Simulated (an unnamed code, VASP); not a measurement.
## WS2: VASP beside the unnamed code

Wanted: the spread between two codes on one cell, functional and k mesh. The cell is taken from a series of runs on this material, whose earlier steps may have relaxed, scaled, displaced or heated it; both programs get it as it stands.

Method: plane waves, with VASP 6.6.1 beside it; PBEsol, in the unnamed code.

### Step 1. The structure

The cell holds 3 atoms: 1 W and 2 S. Cell: a = 3.051 Å, b = 3.051 Å, c = 30.000 Å, α = 90.0°, β = 90.0°, γ = 120.0°. Vacuum lies along c.

Structure file:

```cif
data_structure
_symmetry_space_group_name_H-M 'P 1'
_symmetry_Int_Tables_number 1
_cell_length_a 3.0515
_cell_length_b 3.0515
_cell_length_c 30.0000
_cell_angle_alpha 90.000
_cell_angle_beta 90.000
_cell_angle_gamma 120.000
_cell_volume 241.92
loop_
_atom_site_label
_atom_site_type_symbol
_atom_site_fract_x
_atom_site_fract_y
_atom_site_fract_z
_atom_site_occupancy
W1 W 0.33333 0.66667 0.33333 1
S2 S 0.66667 0.33333 0.38676 1
S3 S 0.66667 0.33333 0.27991 1
```

### Step 2. VASP: zone-centre phonons, PBEsol, pair 1

Second derivatives magnify differences that forces hide, and they need a tight electronic threshold.

Lines of VASP's logs that name or quote its potential files are left out.

INCAR

```
SYSTEM = WS2
PREC = Accurate
ENCUT = 600
EDIFF = 1E-08
NELM = 120
ISMEAR = 0
SIGMA = 0.01
LREAL = .FALSE.
ALGO = Normal
GGA = PS
NBANDS = 15
LASPH = .TRUE.
LORBIT = 11
LWAVE = .FALSE.
LCHARG = .FALSE.
ISIF = 2
IBRION = 8
GGA_COMPAT = .FALSE.
EFERMI = MIDGAP
NELMDL = -8
KPAR = 2
```

POSCAR

```
WS2
1.0
    3.0514713040      0.0000000000      0.0000000000
   -1.5257356520      2.6426516682      0.0000000000
    0.0000000000      0.0000000000     30.0000000000
W S
1 2
Direct
    0.3333333333      0.6666666667      0.3333333333
    0.6666666666      0.3333333334      0.3867564850
    0.6666666666      0.3333333334      0.2799101815
```

KPOINTS

```
Automatic mesh
0
Gamma
12 12 1
0 0 0
```

PAW data sets: W and S (PBE family, release 64).

The run is started by

```
> mpirun -np 2 vasp_std
```

Numbers of over 12 decimals in the logs are rounded to 6 here.

The log of the run:

```text
[banner, memory and clock lines left out]
running    2 mpi-ranks, on    1 nodes
 distrk:  each k-point on    1 cores,    2 groups
 distr:  one band on    1 cores,    1 groups

 POSCAR found type information on POSCAR W S
 POSCAR found :  2 types and       3 ions
|                                                                             |
|               ----> ADVICE to this user running VASP <----                  |
|                                                                             |
|     You enforced a specific xc type in the INCAR file but a different       |
|     [... a line on the potential file left out ...]
|     I HOPE YOU KNOW WHAT YOU ARE DOING!                                     |
|                                                                             |

 LDA part: xc-table for (Slater+PW92), standard interpolation
 POSCAR, INCAR and KPOINTS ok, starting setup
 FFT: planning ... GRIDC
 FFT: planning ... GRID_SOFT
 FFT: planning ... GRID
 WAVECAR not read
 entering main loop
       N       E                     dE             d eps       ncg     rms          rms(c)
DAV:   1     0.149202868288E+03    0.14920E+03   -0.63778E+03   570   0.965E+02
DAV:   2    -0.806931775744E+01   -0.15727E+03   -0.14601E+03   987   0.175E+02
DAV:   3    -0.261160857856E+02   -0.18047E+02   -0.17921E+02   801   0.747E+01
DAV:   4    -0.264629248514E+02   -0.34684E+00   -0.34513E+00   775   0.128E+01
DAV:   5    -0.264718664008E+02   -0.89415E-02   -0.89387E-02   797   0.198E+00
DAV:   6    -0.264722440736E+02   -0.37767E-03   -0.37766E-03   798   0.396E-01
DAV:   7    -0.264722578352E+02   -0.13762E-04   -0.13761E-04   819   0.706E-02
DAV:   8    -0.264722586457E+02   -0.81049E-06   -0.81046E-06   823   0.156E-02    0.312E+01
DAV:   9    -0.254563792747E+02    0.10159E+01   -0.23971E+00   862   0.113E+01    0.140E+01
DAV:  10    -0.252999065649E+02    0.15647E+00   -0.11331E+00   731   0.804E+00    0.581E+00
DAV:  11    -0.252240641008E+02    0.75842E-01   -0.18341E-01   703   0.381E+00    0.109E+00
DAV:  12    -0.252230354871E+02    0.10286E-02   -0.34309E-02   801   0.126E+00    0.688E-01
DAV:  13    -0.252202771576E+02    0.27583E-02   -0.11409E-02   759   0.773E-01    0.180E-01
DAV:  14    -0.252202658363E+02    0.11321E-04   -0.85310E-04   752   0.236E-01    0.387E-02
[...]
DAV:  23    -0.252207540555E+02   -0.93394E-05   -0.33858E-07   689   0.150E-03    0.131E-03
DAV:  24    -0.252207564039E+02   -0.23484E-05   -0.33858E-08   715   0.698E-04    0.209E-04
DAV:  25    -0.252207591379E+02   -0.27340E-05   -0.79568E-08   679   0.702E-04    0.168E-04
DAV:  26    -0.252207598735E+02   -0.73554E-06   -0.79477E-09   696   0.286E-04    0.152E-04
DAV:  27    -0.252207600884E+02   -0.21492E-06   -0.70112E-10   593   0.131E-04    0.857E-05
DAV:  28    -0.252207601340E+02   -0.45621E-07    0.43373E-10   607   0.704E-05    0.220E-05
DAV:  29    -0.252207601683E+02   -0.34333E-07    0.41872E-10   474   0.516E-05    0.283E-05
DAV:  30    -0.252207601715E+02   -0.31946E-08    0.62864E-10   614   0.220E-05
   1 F= -.25220760E+02 E0= -.25220760E+02  d E =0.000000E+00
 Linear response reoptimize wavefunctions to high precision
DAV:   1    -0.252207601733E+02   -0.17430E-08    0.64642E-10   474   0.130E-05
DAV:   2    -0.252207601733E+02   -0.72760E-11    0.65792E-10   600   0.598E-06
 Linear response DOF=           4
 Linear response progress:
  Degree of freedom:   1/  4
       N       E                     dE             d eps       ncg     rms          rms(c)
RMM:   1    -0.113502465655E+00   -0.11350E+00   -0.10303E-01  4234   0.183E+00
RMM:   2    -0.108605199870E+00    0.48973E-02   -0.35668E-03  3517   0.378E-01    0.190E-01
RMM:   3    -0.107948794595E+00    0.65641E-03   -0.37804E-04  3476   0.107E-01    0.113E-01
RMM:   4    -0.107710400487E+00    0.23839E-03   -0.44480E-04  3449   0.125E-01    0.159E-02
RMM:   5    -0.107746086660E+00   -0.35686E-04   -0.68401E-06  3882   0.174E-02    0.342E-03
RMM:   6    -0.107752370684E+00   -0.62840E-05   -0.26142E-07  3845   0.305E-03    0.616E-04
RMM:   7    -0.107750636716E+00    0.17340E-05    0.71448E-08  4046   0.791E-04    0.199E-04
RMM:   8    -0.107749632594E+00    0.10041E-05    0.12327E-07  4029   0.268E-04    0.623E-05
RMM:   9    -0.107749546420E+00    0.86173E-07   -0.18887E-08  4158   0.827E-05    0.316E-05
RMM:  10    -0.107749590200E+00   -0.43780E-07    0.18870E-08  4025   0.512E-05    0.412E-06
RMM:  11    -0.107749601804E+00   -0.11604E-07    0.15367E-08  4306   0.221E-05    0.236E-06
RMM:  12    -0.107749607031E+00   -0.52271E-08   -0.10103E-09  4030   0.182E-05    0.632E-07
 first order change of Fermi-energy  -0.44674E-04
 force on displaced ion       1 direction 1 : -23.539  -0.001   0.000
 Linear response progress:
  Degree of freedom:   2/  4
       N       E                     dE             d eps       ncg     rms          rms(c)
RMM:   1    -0.177915150588E+00   -0.17792E+00   -0.18122E-01  1296   0.207E+00
RMM:   2    -0.156352475011E+00    0.21563E-01   -0.73187E-03   921   0.595E-01    0.214E-01
RMM:   3    -0.155652441204E+00    0.70003E-03   -0.61249E-04   967   0.144E-01    0.126E-01
RMM:   4    -0.155537430779E+00    0.11501E-03   -0.41433E-04   932   0.118E-01    0.410E-02
RMM:   5    -0.155627398422E+00   -0.89968E-04   -0.50240E-05   986   0.337E-02    0.192E-02
RMM:   6    -0.155676884748E+00   -0.49486E-04    0.15314E-06   976   0.138E-02    0.488E-03
RMM:   7    -0.155664729352E+00    0.12155E-04    0.27526E-07   953   0.538E-03    0.184E-03
RMM:   8    -0.155666077253E+00   -0.13479E-05    0.11283E-07   985   0.120E-03    0.326E-04
RMM:   9    -0.155665643557E+00    0.43370E-06   -0.18424E-07  1031   0.318E-04    0.101E-04
RMM:  10    -0.155665573423E+00    0.70134E-07   -0.21175E-07   991   0.358E-04    0.994E-05
RMM:  11    -0.155665553390E+00    0.20032E-07    0.56575E-08  1038   0.126E-04    0.941E-05
RMM:  12    -0.155665585663E+00   -0.32272E-07    0.48803E-08  1035   0.126E-04    0.208E-05
RMM:  13    -0.155665632763E+00   -0.47100E-07    0.10599E-07  1068   0.101E-04    0.319E-05
RMM:  14    -0.155665621630E+00    0.11133E-07    0.13419E-08  1098   0.723E-05    0.810E-06
RMM:  15    -0.155665613506E+00    0.81244E-08    0.11165E-07  1130   0.679E-05    0.186E-05
RMM:  16    -0.155665620588E+00   -0.70825E-08   -0.59624E-08  1088   0.387E-05    0.244E-06
 first order change of Fermi-energy  -0.14120E-04
 force on displaced ion       1 direction 3 :  -0.000   0.000 -35.969
 Linear response progress:
  Degree of freedom:   3/  4
       N       E                     dE             d eps       ncg     rms          rms(c)
RMM:   1    -0.906582082856E-01   -0.90658E-01   -0.62426E-04  5297   0.205E+00
RMM:   2    -0.894060533063E-01    0.12522E-02   -0.21334E-03  3623   0.375E-01    0.126E-01
RMM:   3    -0.896033094495E-01   -0.19726E-03   -0.10905E-04  3694   0.669E-02    0.737E-02
RMM:   4    -0.898827368751E-01   -0.27943E-03   -0.71567E-05  3815   0.460E-02    0.131E-02
RMM:   5    -0.898277461075E-01    0.54991E-04   -0.34900E-06  4006   0.109E-02    0.501E-03
RMM:   6    -0.898056749272E-01    0.22071E-04   -0.35861E-07  4027   0.331E-03    0.230E-03
RMM:   7    -0.898143843482E-01   -0.87094E-05    0.28901E-08  3989   0.129E-03    0.594E-04
RMM:   8    -0.898136668655E-01    0.71748E-06    0.48680E-07  4150   0.313E-04    0.151E-04
RMM:   9    -0.898131502056E-01    0.51666E-06   -0.12574E-07  4146   0.103E-04    0.939E-05
RMM:  10    -0.898131124566E-01    0.37749E-07   -0.10257E-08  4233   0.479E-05    0.594E-06
RMM:  11    -0.898131344390E-01   -0.21982E-07    0.14102E-08  4299   0.308E-05    0.252E-06
RMM:  12    -0.898131357054E-01   -0.12664E-08    0.22906E-08  4142   0.275E-05    0.769E-07
 first order change of Fermi-energy   0.73124E-04
 force on displaced ion       2 direction 1 : -11.306   0.000   0.000
 Linear response progress:
  Degree of freedom:   4/  4
       N       E                     dE             d eps       ncg     rms          rms(c)
RMM:   1    -0.166992822835E+00   -0.16699E+00    0.18733E-02  1330   0.219E+00
RMM:   2    -0.163235509570E+00    0.37573E-02   -0.34214E-03   934   0.446E-01    0.396E-01
RMM:   3    -0.163150178773E+00    0.85331E-04   -0.50591E-04   971   0.135E-01    0.288E-01
RMM:   4    -0.163343823170E+00   -0.19364E-03   -0.34882E-04   964   0.904E-02    0.535E-02
RMM:   5    -0.163301599130E+00    0.42224E-04   -0.13747E-04   956   0.580E-02    0.198E-02
RMM:   6    -0.163290168700E+00    0.11430E-04   -0.58678E-06   982   0.139E-02    0.524E-03
RMM:   7    -0.163289178799E+00    0.98990E-06   -0.20812E-07  1022   0.307E-03    0.319E-03
RMM:   8    -0.163295669121E+00   -0.64903E-05   -0.92761E-08  1007   0.117E-03    0.975E-04
RMM:   9    -0.163300477083E+00   -0.48080E-05    0.23963E-08   997   0.699E-04    0.299E-04
RMM:  10    -0.163302703428E+00   -0.22263E-05   -0.29576E-08  1015   0.471E-04    0.250E-04
RMM:  11    -0.163305076416E+00   -0.23730E-05    0.15381E-07  1058   0.416E-04    0.246E-04
RMM:  12    -0.163308104189E+00   -0.30278E-05   -0.23813E-07  1085   0.485E-04    0.623E-05
RMM:  13    -0.163308070417E+00    0.33771E-07   -0.40689E-07  1095   0.165E-04    0.741E-05
RMM:  14    -0.163308375889E+00   -0.30547E-06   -0.66483E-07  1119   0.209E-04    0.217E-05
RMM:  15    -0.163308407815E+00   -0.31926E-07   -0.72198E-07  1118   0.879E-05    0.247E-05
RMM:  16    -0.163308436820E+00   -0.29005E-07   -0.18360E-07  1128   0.775E-05    0.789E-06
RMM:  17    -0.163308431046E+00    0.57738E-08   -0.21197E-07  1129   0.595E-05    0.518E-06
RMM:  18    -0.163308458004E+00   -0.26958E-07   -0.99272E-08  1132   0.487E-05    0.382E-06
RMM:  19    -0.163308463092E+00   -0.50882E-08   -0.12521E-07  1045   0.398E-05    0.138E-06
RMM:  20    -0.163308466524E+00   -0.34320E-08   -0.89076E-08  1015   0.358E-05    0.116E-06
 first order change of Fermi-energy  -0.47228E+00
 force on displaced ion       2 direction 3 :   0.000   0.000 -19.713
 Linear response finished
```

From OUTCAR (step 2):

```text
ion  position               nearest neighbor table
   1  0.333  0.667  0.333-   2 2.38   2 2.38   2 2.38   3 2.38   3 2.38   3 2.38
   2  0.667  0.333  0.387-   1 2.38   1 2.38   1 2.38
   3  0.667  0.333  0.280-   1 2.38   1 2.38   1 2.38

  LATTYP: Found a hexagonal cell.
 ALAT       =     3.0514713040
 C/A-ratio  =     9.8313229951

 Subroutine GETGRP returns: Found 12 space group operations
 (whereof  6 operations were pure point group operations)

The static configuration has the point symmetry C_3v.
 The point group associated with its full space group is D_3h.

 Found     19 irreducible k-points:

   k-points           NKPTS =     19   k-points in BZ     NKDIM =     19   number of bands    NBANDS=     15

   dimension x,y,z NGX =    24 NGY =   24 NGZ =  240
   dimension x,y,z NGXF=    48 NGYF=   48 NGZF=  480

   ENCUT  =  600.0 eV  44.10 Ry    6.64 a.u.   6.09  6.09 59.92*2*pi/ulx,y,z

   NELECT =      18.0000    total number of electrons

 k-points in reciprocal lattice and weights: Automatic mesh
   0.00000000  0.00000000  0.00000000       0.007
   0.08333333 -0.00000000  0.00000000       0.042
   0.16666667 -0.00000000  0.00000000       0.042
   0.25000000 -0.00000000  0.00000000       0.042
   0.33333333 -0.00000000  0.00000000       0.042
   0.41666667 -0.00000000  0.00000000       0.042
   0.50000000 -0.00000000  0.00000000       0.021
   0.08333333  0.08333333  0.00000000       0.042
   0.16666667  0.08333333  0.00000000       0.083
[...]
0.33333333  0.25000000  0.00000000       0.083
   0.33333333  0.33333333  0.00000000       0.014

 average (electrostatic) potential at core
       1 -48.2410       2 -94.5786       3 -94.5786

  Total        3.0738648      3.0738648     -0.0171605      0.0000000      0.0000000      0.0000000
  in kB       20.3575205     20.3575205     -0.1136501      0.0000000      0.0000000      0.0000000
  external PRESSURE =      13.5337969 kB  Pullay stress =       0.0000000 kB

  energy-cutoff  :      600.00
  volume of cell :      241.92
      direct lattice vectors                 reciprocal lattice vectors
     3.051471304  0.000000000  0.000000000     0.327710767  0.189203899  0.000000000
    -1.525735652  2.642651668  0.000000000     0.000000000  0.378407799  0.000000000
     0.000000000  0.000000000 30.000000000     0.000000000  0.000000000  0.033333333

 POSITION                                       TOTAL-FORCE (eV/Angst)
 -----------------------------------------------------------------------------------
     -0.00000      1.76177     10.00000         0.000000      0.000000      0.000000
      1.52574      0.88088     11.60269        -0.000000     -0.000000     -0.002943
      1.52574      0.88088      8.39731        -0.000000      0.000000      0.002943
 -----------------------------------------------------------------------------------
    total drift:                                0.000000     -0.000000      0.000003

 Eigenvectors and eigenvalues of the dynamical matrix
 ----------------------------------------------------

   1 f  =   13.598929 THz    85.444591 2PiTHz  453.611446 cm-1    56.240626 meV
             X         Y         Z           dx          dy          dz
     -0.000000  1.761768 10.000000    -0.000000    0.000000   -0.508488
      1.525736  0.880884 11.602695     0.000000   -0.000000    0.608868
      1.525736  0.880884  8.397305     0.000000   -0.000000    0.608868

   2 f  =   12.782327 THz    80.313732 2PiTHz  426.372547 cm-1    52.863435 meV
             X         Y         Z           dx          dy          dz
     -0.000000  1.761768 10.000000    -0.000000    0.000000    0.000000
      1.525736  0.880884 11.602695     0.000000   -0.000000    0.707107
      1.525736  0.880884  8.397305     0.000000   -0.000000   -0.707107

   3 f  =   11.002291 THz    69.129434 2PiTHz  366.996927 cm-1    45.501799 meV
             X         Y         Z           dx          dy          dz
     -0.000000  1.761768 10.000000    -0.000000   -0.508428    0.000000
      1.525736  0.880884 11.602695     0.000000    0.608893    0.000000
      1.525736  0.880884  8.397305     0.000000    0.608893    0.000000

   4 f  =   11.002291 THz    69.129434 2PiTHz  366.996927 cm-1    45.501799 meV
             X         Y         Z           dx          dy          dz
     -0.000000  1.761768 10.000000    -0.508428    0.000000    0.000000
      1.525736  0.880884 11.602695     0.608893   -0.000000   -0.000000
      1.525736  0.880884  8.397305     0.608893   -0.000000    0.000000

   5 f  =    9.088003 THz    57.101606 2PiTHz  303.143143 cm-1    37.584943 meV
             X         Y         Z           dx          dy          dz
     -0.000000  1.761768 10.000000     0.000000    0.000000    0.000000
      1.525736  0.880884 11.602695     0.000004   -0.707107    0.000000
      1.525736  0.880884  8.397305    -0.000004    0.707107    0.000000

   6 f  =    9.088003 THz    57.101606 2PiTHz  303.143143 cm-1    37.584943 meV
             X         Y         Z           dx          dy          dz
     -0.000000  1.761768 10.000000     0.000000    0.000000    0.000000
      1.525736  0.880884 11.602695    -0.707107   -0.000004    0.000000
      1.525736  0.880884  8.397305     0.707107    0.000004    0.000000

   7 f/i=    0.000857 THz     0.005384 2PiTHz    0.028583 cm-1     0.003544 meV
             X         Y         Z           dx          dy          dz
     -0.000000  1.761768 10.000000    -0.000000   -0.000000   -0.861069
      1.525736  0.880884 11.602695    -0.000000   -0.000000   -0.359556
      1.525736  0.880884  8.397305    -0.000000   -0.000000   -0.359556

   8 f/i=    0.001468 THz     0.009221 2PiTHz    0.048951 cm-1     0.006069 meV
             X         Y         Z           dx          dy          dz
     -0.000000  1.761768 10.000000     0.733320    0.451380   -0.000000
      1.525736  0.880884 11.602695     0.306162    0.188452   -0.000000
      1.525736  0.880884  8.397305     0.306162    0.188452   -0.000000

   9 f/i=    0.001468 THz     0.009221 2PiTHz    0.048951 cm-1     0.006069 meV
             X         Y         Z           dx          dy          dz
     -0.000000  1.761768 10.000000    -0.451380    0.733320    0.000000
      1.525736  0.880884 11.602695    -0.188452    0.306162    0.000000
      1.525736  0.880884  8.397305    -0.188452    0.306162    0.000000

 ELASTIC MODULI CONTR FROM IONIC RELAXATION (kBar)
 Direction    XX          YY          ZZ          XY          YZ          ZX
 --------------------------------------------------------------------------------
 XX        -123.0063    -90.6791   -279.1588      0.0000     -0.0000     -0.0000
 YY         -90.6791   -123.0063   -279.1588     -0.0000      0.0000     -0.0000
 ZZ        -279.1588   -279.1588   -729.3865     -0.0000     -0.0000     -0.0000
 XY           0.0000     -0.0000     -0.0000    -16.1636      0.0000     -0.0000
 YZ          -0.0000      0.0000     -0.0000      0.0000   -377.8503      0.0000
 ZX          -0.0000     -0.0000     -0.0000     -0.0000      0.0000   -323.1557
 --------------------------------------------------------------------------------
```

This run has no spin polarisation, so a moment on W, if there is one, isn't seen. The data set W keeps the semicore shell frozen, which is cheaper and a little less accurate.

[end of part 1 of 3]

[Lines on the potential files, build, host, timing and source positions are cut from VASP's logs without a mark.]

[Logs are printed without paths, hosts, clocks, repeated set-up lines and the standing remarks that a program may print on its own settings, such as how far it seeks lower states.]

[Hosts, paths, dates, database ids (printed as entryN), source tags and the programs' standing remarks are cut or masked in the printed files.]

[VASP runs that did not converge can be left out without a line of their own.]
